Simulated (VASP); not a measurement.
Consider the following.

```yaml
crystal:
  lattice:
    - [-2.72750, 2.72750, 5.37710]
    - [2.72750, -2.72750, 5.37710]
    - [2.72750, 2.72750, -5.37710]
  atoms:
    - { symbol: Zn, position: [0.75000, 0.25000, 0.50000] }
    - { symbol: Zn, position: [0.00000, 0.00000, 0.00000] }
    - { symbol: Ge, position: [0.25000, 0.75000, 0.50000] }
    - { symbol: Ge, position: [0.50000, 0.50000, 0.00000] }
    - { symbol: P, position: [0.12956, 0.62500, 0.00456] }
    - { symbol: P, position: [0.37500, 0.37956, 0.50456] }
    - { symbol: P, position: [0.62044, 0.12500, 0.99544] }
    - { symbol: P, position: [0.87500, 0.87044, 0.49544] }
```

These are PBE GGA, VASP's PBE PAW potentials (set 64) (plane waves; VASP) values and carry that method's errors. Settings: 300 eV cut-off, 6×6×6 Γ-centred mesh, Fermi-Dirac smearing of 0.050 eV, potentials Zn Ge_d P.

At this cut-off the stress carries a Pulay error, which pulls relaxed volumes low.

### Question
Give the stress tensor in GPa (positive for a compressed cell).

### Answer

```
1.49  0.00  0.00
0.00  1.49  0.00
0.00  0.00  1.41
```
The pressure is its mean diagonal, 1.46 GPa.

The structure comes from a computed database's ZnGeP2 entry; how it stands against other phases isn't given here. The cell was not relaxed at this level.
